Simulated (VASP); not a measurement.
Level of theory: PBE GGA, VASP's PBE PAW potentials (set 64) (plane waves; VASP).

A VASP calculation is set up with these files.

### INCAR
```
# general
SYSTEM  = ErN
PREC    = Accurate
ENCUT   = 500
LREAL   = .False.
LASPH   = .True.

# electronic loop
EDIFF   = 1E-6
NELM    = 100
ALGO    = Normal
LMAXMIX = 6

# smearing
ISMEAR  = 0
SIGMA   = 0.05

# functional
GGA     = PE

# output
LWAVE   = .False.
LCHARG  = .True.
```

**KPOINTS**
```
Automatic mesh
0
Gamma
9 9 9
0 0 0
```

**POSCAR**
```
ErN
1
    0.0000000000     2.4218051340     2.4218051340
    2.4218051340     0.0000000000     2.4218051340
    2.4218051340     2.4218051340    -0.0000000000
Er N
1 1
Direct
  0.0000000000   0.0000000000   0.0000000000
  0.5000000000   0.5000000000   0.5000000000
```

POTCAR, in this order: Er_3 N (PBE.64 set). Program: vasp_std.

Output

### OSZICAR
```
       N       E                     dE             d eps       ncg     rms          rms(c)
DAV:   1     0.400671244005E+02    0.40067E+02   -0.67482E+03  1196   0.128E+03
DAV:   2    -0.159101530951E+02   -0.55977E+02   -0.52699E+02  1273   0.371E+02
DAV:   3    -0.186373183723E+02   -0.27272E+01   -0.26973E+01  1273   0.671E+01
DAV:   4    -0.186675986829E+02   -0.30280E-01   -0.30214E-01  1205   0.476E+00
DAV:   5    -0.186679038293E+02   -0.30515E-03   -0.30473E-03  1193   0.414E-01    0.274E+01
DAV:   6    -0.165223786620E+02    0.21455E+01   -0.16766E+01  1348   0.348E+01    0.243E+01
DAV:   7    -0.164001938788E+02    0.12218E+00   -0.91203E-01  1382   0.883E+00    0.159E+01
DAV:   8    -0.164026529321E+02   -0.24591E-02   -0.58523E-02  1239   0.399E+00    0.314E+00
DAV:   9    -0.164012591960E+02    0.13937E-02   -0.37661E-03  1260   0.711E-01    0.573E-01
DAV:  10    -0.164014310580E+02   -0.17186E-03   -0.39054E-04  1177   0.234E-01    0.109E-01
DAV:  11    -0.164014275924E+02    0.34656E-05   -0.19287E-05  1201   0.541E-02    0.147E-02
DAV:  12    -0.164014277389E+02   -0.14656E-06   -0.42484E-06  1123   0.244E-02
   1 F= -.16401428E+02 E0= -.16401423E+02  d E =-.103458E-04
```

File OUTCAR:
```
------------------------ aborting loop because EDIFF is reached ----------------------------------------
  FORCE on cell =-STRESS in cart. coord.  units (eV):
  Direction    XX          YY          ZZ          XY          YZ          ZX
  --------------------------------------------------------------------------------------
  Total        0.0027491      0.0027491      0.0027491      0.0000000      0.0000000      0.0000000
  in kB        0.1550441      0.1550441      0.1550441      0.0000000      0.0000000      0.0000000
  external PRESSURE =       0.1550441 kB  Pullay stress =       0.0000000 kB
  volume of cell :       28.41
      direct lattice vectors                 reciprocal lattice vectors
     0.000000000  2.421805134  2.421805134    -0.206457569  0.206457569  0.206457569
     2.421805134  0.000000000  2.421805134     0.206457569 -0.206457569  0.206457569
     2.421805134  2.421805134  0.000000000     0.206457569  0.206457569 -0.206457569
  FREE ENERGIE OF THE ION-ELECTRON SYSTEM (eV)
  ---------------------------------------------------
  free  energy   TOTEN  =       -16.4014277389 eV

  energy  without entropy=      -16.4014173931  energy(sigma->0) =      -16.40142257
```
(Selected blocks of OUTCAR.)

The 4f electrons are frozen in the core of the lanthanide potential, so 4f levels, which can set the real gap, and their magnetism are missing.

The structure comes from a computed database's ErN entry (Fm-3m); how it stands against other phases isn't given here. It was relaxed first.
